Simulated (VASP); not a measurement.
All values below come from PBE GGA, VASP's PBE PAW potentials (set 64) (plane waves; VASP 6.6.1).

Input for VASP

KPOINTS:
```
Automatic mesh
0
Gamma
 3 3 1
```

### POSCAR
```
B in layer 3 of a Ge(100) film
1
    8.1458700000     0.0000000000     0.0000000000
    0.0000000000     8.1458700000     0.0000000000
    0.0000000000     0.0000000000    31.3220000000
Ge B H
43 1 16
Direct
  0.0000053846   0.9999929315   0.2700118689
  0.2499960259   0.0000007574   0.3155732133
  0.2500335394   0.2499679309   0.3618179630
  0.9999979810   0.2500341990   0.4079774965
  0.0000356183   0.0000014779   0.4538758434
  0.2510412833   0.9999766871   0.5001112797
  0.2463791320   0.2498407521   0.5466246359
  0.0003906769   0.2190971627   0.5978936931
  0.2202265974   0.0003136277   0.6792018462
  0.2492268884   0.2463197445   0.7294688474
  0.9999997751   0.4999991142   0.2700490614
  0.2499173496   0.4999899049   0.3155701784
  0.2500331443   0.7500028992   0.3618157461
  0.9999972621   0.7499429715   0.4079824667
  0.0000313166   0.4999926480   0.4538251606
  0.2501844937   0.4999685167   0.4999905701
  0.2463117793   0.7501577473   0.5466064019
  0.0004799208   0.7813514484   0.5979533052
  0.0000575483   0.5001829989   0.6373694345
  0.2486303247   0.4999684154   0.6846791962
  0.2490868788   0.7537888971   0.7294148140
  0.5000150892   0.9999977141   0.2700607204
  0.7500203734   0.0000010279   0.3155722663
  0.7499722644   0.2499540760   0.3618122391
  0.5000165909   0.2497268730   0.4078890645
  0.5000083134   0.9999956945   0.4537365141
  0.7489439616   0.9999751312   0.5000916236
  0.7537596007   0.2496193117   0.5466953919
  0.4999366644   0.2489783271   0.5917057904
  0.5001118346   0.0001010358   0.6390518569
  0.7807062409   0.0002517111   0.6791465253
  0.7507387341   0.2462567650   0.7294822772
  0.5000066381   0.5000006870   0.2700778333
  0.7500886929   0.4999900687   0.3155718289
  0.7499735192   0.7500163287   0.3618099430
  0.5000165070   0.7503002825   0.4079006711
  0.5001231144   0.5000348530   0.4537190587
  0.7499995462   0.5000083832   0.5000088276
  0.7538005336   0.7503441586   0.5466841214
  0.5000017649   0.7511318952   0.5916963044
  0.5000059717   0.4999585484   0.6383077651
  0.7513964577   0.4999710501   0.6847060712
  0.7508605339   0.7538728265   0.7294340739
  0.0011343613   0.0009692119   0.6385949967
  0.0000061933   0.1492630912   0.2399212033
  0.0000057233   0.8507170684   0.2399176099
  0.3993918618   0.2502708191   0.7601561009
  0.1015975352   0.2507263121   0.7599314530
  0.0000060342   0.6493398817   0.2399068558
  0.0000054599   0.3506523462   0.2399077683
  0.3993269847   0.7497810991   0.7601208185
  0.1015510777   0.7493010945   0.7599418166
  0.5000008304   0.1492352176   0.2399331827
  0.5000001586   0.8507534349   0.2399316680
  0.8983779634   0.2507863807   0.7599341935
  0.6006137500   0.2503453120   0.7601776545
  0.5000036315   0.6493154559   0.2399193133
  0.5000029927   0.3506789273   0.2399200416
  0.8984206778   0.7492409638   0.7599440232
  0.6006718968   0.7497008017   0.7601445094
```

**INCAR**
```
ALGO = Normal
DIPOL = 0.5 0.5 0.5
EDIFF = 1E-6
ENCUT = 450
GGA = PE
IDIPOL = 3
ISMEAR = 0
ISPIN = 2
LASPH = .TRUE.
LCHARG = .FALSE.
LDIPOL = .TRUE.
LMAXMIX = 4
LORBIT = 11
LREAL = Auto
LVHAR = .TRUE.
LWAVE = .FALSE.
MAGMOM = 60*0.0167
NELM = 100
NELMIN = 4
NUPDOWN = 1
PREC = Normal
SIGMA = 0.05
SYMPREC = 1E-4
SYSTEM = B in layer 3 of a Ge(100) film
```

POTCAR, in this order: Ge B H (PBE.64 set). Program: vasp_std. Read from the step before: WAVECAR.

The run wrote:

OSZICAR:
```
       N       E                     dE             d eps       ncg     rms          rms(c)
DAV:   1    -0.247058578668E+03   -0.24706E+03   -0.13854E-06  2052   0.308E-03    0.743E-04
DAV:   2    -0.247058578817E+03   -0.14896E-06   -0.31227E-06  2216   0.684E-03    0.119E-03
DAV:   3    -0.247058578526E+03    0.29138E-06   -0.98602E-07  1976   0.401E-03    0.136E-04
DAV:   4    -0.247058578524E+03    0.18581E-08   -0.50397E-08  1496   0.413E-04
   1 F= -.24705858E+03 E0= -.24705617E+03  d E =-.481473E-02  mag=     1.0000
```

**OUTCAR**
```
------------------------ aborting loop because EDIFF is reached ----------------------------------------
  FORCE on cell =-STRESS in cart. coord.  units (eV):
  Direction    XX          YY          ZZ          XY          YZ          ZX
  --------------------------------------------------------------------------------------
  Total        0.6714548      0.8398089     -8.2049452     -0.0248488     -0.0027915     -0.0116139
  in kB        0.5176104      0.6473909     -6.3250189     -0.0191554     -0.0021519     -0.0089529
  external PRESSURE =      -1.7200059 kB  Pullay stress =       0.0000000 kB
  volume of cell :     2078.38
      direct lattice vectors                 reciprocal lattice vectors
     8.145870000  0.000000000  0.000000000     0.122761596  0.000000000  0.000000000
     0.000000000  8.145870000  0.000000000     0.000000000  0.122761596  0.000000000
     0.000000000  0.000000000 31.322000000     0.000000000  0.000000000  0.031926441
 POSITION                                       TOTAL-FORCE (eV/Angst)
 -----------------------------------------------------------------------------------
      0.00004      8.14581      8.45731         0.000312     -0.001523      0.320591
      2.03644      0.00001      9.88438         0.017955     -0.001160     -0.040342
      2.03674      2.03621     11.33286        -0.028149      0.026491     -0.071887
      8.14585      2.03675     12.77867        -0.000050     -0.025377     -0.049758
      0.00029      0.00001     14.21630        -0.000219      0.000250      0.018065
      2.04495      8.14568     15.66449         0.020978      0.000909      0.041837
      2.00697      2.03517     17.12138        -0.195444     -0.164819      0.251392
      0.00318      1.78474     18.72723        -0.016453      0.334484     -0.162533
      1.79394      0.00255     21.27396         0.370452     -0.005493      0.190804
      2.03017      2.00649     22.84842         0.032347     -0.113903     -0.507892
      8.14587      4.07293      8.45848         0.000007     -0.000478      0.292906
      2.03579      4.07285      9.88429         0.008284     -0.000896     -0.049416
      2.03674      6.10943     11.33279        -0.027766     -0.025974     -0.070501
      8.14585      6.10894     12.77883         0.000385      0.024719     -0.050411
      0.00026      4.07288     14.21471         0.002976     -0.000867     -0.055130
      2.03797      4.07268     15.66070        -0.211116     -0.001142      0.179703
      2.00642      6.11069     17.12081        -0.188024      0.169207      0.259839
      0.00391      6.36479     18.72909        -0.017396     -0.317879     -0.155760
      0.00047      4.07443     19.96369         0.001288      0.009172      0.011839
      2.02531      4.07268     21.44552        -0.068615      0.001443      0.066009
      2.02903      6.14027     22.84673         0.042351      0.121352     -0.489107
      4.07306      8.14585      8.45884        -0.000390     -0.000964      0.302876
      6.10957      0.00001      9.88435        -0.017074     -0.001122     -0.041607
      6.10918      2.03609     11.33268         0.028412      0.026286     -0.071609
      4.07307      2.03424     12.77590         0.000478     -0.051076     -0.054536
      4.07300      8.14583     14.21194        -0.002045      0.002599      0.013616
      6.10080      8.14567     15.66387        -0.016983     -0.000573      0.047450
      6.14003      2.03337     17.12359         0.200668     -0.154439      0.248688
      4.07242      2.02815     18.53341         0.002090     -0.058960      0.004520
      4.07385      0.00082     20.01638         0.021152      0.001903      0.134877
      6.35953      0.00205     21.27223        -0.348375     -0.004709      0.164514
      6.11542      2.00598     22.84884        -0.025362     -0.120092     -0.514267
      4.07299      4.07294      8.45938        -0.000258     -0.000596      0.270638
      6.11012      4.07285      9.88434        -0.008372     -0.000957     -0.049841
      6.10919      6.10954     11.33261         0.027700     -0.025854     -0.070188
      4.07307      6.11185     12.77626         0.000466      0.051878     -0.058050
      4.07394      4.07322     14.21139        -0.018289     -0.008379      0.074448
      6.10940      4.07300     15.66128         0.216672     -0.002999      0.202418
      6.14036      6.11221     17.12324         0.205964      0.162762      0.255646
      4.07295      6.11862     18.53311        -0.001156      0.050705      0.014041
      4.07298      4.07260     19.99308         0.002741      0.020677      0.069473
      6.12078      4.07270     21.44636         0.069896      0.002304      0.064899
      6.11641      6.14095     22.84733        -0.031968      0.120862     -0.493287
      0.00924      0.00790     20.00207        -0.043078     -0.046007      0.082628
      0.00005      1.21588      7.51481        -0.000215      0.162891     -0.095874
      0.00005      6.92983      7.51470        -0.000219     -0.161603     -0.094805
      3.25339      2.03867     23.80961         0.000257     -0.153317     -0.122424
      0.82760      2.04238     23.80257        -0.232205      0.040993      0.177792
      0.00005      5.28944      7.51436        -0.000311      0.142610     -0.088602
      0.00004      2.85637      7.51439        -0.000300     -0.142525     -0.088393
      3.25287      6.10762     23.80850        -0.006051      0.154914     -0.130501
      0.82722      6.10371     23.80290        -0.224611     -0.040019      0.170323
      4.07294      1.21565      7.51519        -0.000090      0.158137     -0.093147
      4.07294      6.93013      7.51514        -0.000117     -0.157273     -0.092389
      7.31807      2.04287     23.80266         0.233153      0.042954      0.181538
      4.89252      2.03928     23.81028        -0.003213     -0.156130     -0.122796
      4.07296      5.28924      7.51475        -0.000174      0.142772     -0.086485
      4.07296      2.85658      7.51478        -0.000150     -0.142500     -0.086248
      7.31842      6.10322     23.80297         0.225777     -0.041734      0.174201
      4.89300      6.10697     23.80925         0.001477      0.158067     -0.129789
 -----------------------------------------------------------------------------------
    total drift:                                0.014125      0.003455     -0.337937
  FREE ENERGIE OF THE ION-ELECTRON SYSTEM (eV)
  ---------------------------------------------------
  free  energy   TOTEN  =      -247.0585785240 eV

  energy  without entropy=     -247.0537637980  energy(sigma->0) =     -247.05617116

 total charge

# of ion       s       p       d       tot
------------------------------------------
    1        1.102   1.372   0.082   2.557
    2        1.122   1.229   0.052   2.403
    3        1.129   1.209   0.054   2.392
    4        1.132   1.210   0.054   2.396
    5        1.134   1.203   0.054   2.391
    6        1.136   1.200   0.053   2.390
    7        1.139   1.179   0.050   2.368
    8        1.136   1.129   0.053   2.318
    9        1.124   1.155   0.052   2.330
   10        1.105   1.342   0.078   2.525
   11        1.102   1.372   0.082   2.556
   12        1.122   1.230   0.052   2.404
   13        1.129   1.209   0.054   2.392
   14        1.132   1.210   0.054   2.396
   15        1.134   1.208   0.054   2.396
   16        1.136   1.194   0.053   2.383
   17        1.139   1.178   0.050   2.367
   18        1.137   1.126   0.052   2.315
   19        1.138   1.153   0.046   2.337
   20        1.127   1.213   0.051   2.391
   21        1.105   1.340   0.078   2.524
   22        1.102   1.373   0.082   2.557
   23        1.122   1.229   0.052   2.403
   24        1.129   1.209   0.054   2.392
...
```
(Selected blocks of OUTCAR.)

This is a single-point run: the atoms were held fixed, and forces of up to 0.53 eV/Å show that the geometry isn't relaxed at this level. The stress is averaged over a cell with vacuum, so it isn't that of bulk Ge.

The cell is a thin slab with vacuum, built from Ge (diamond).
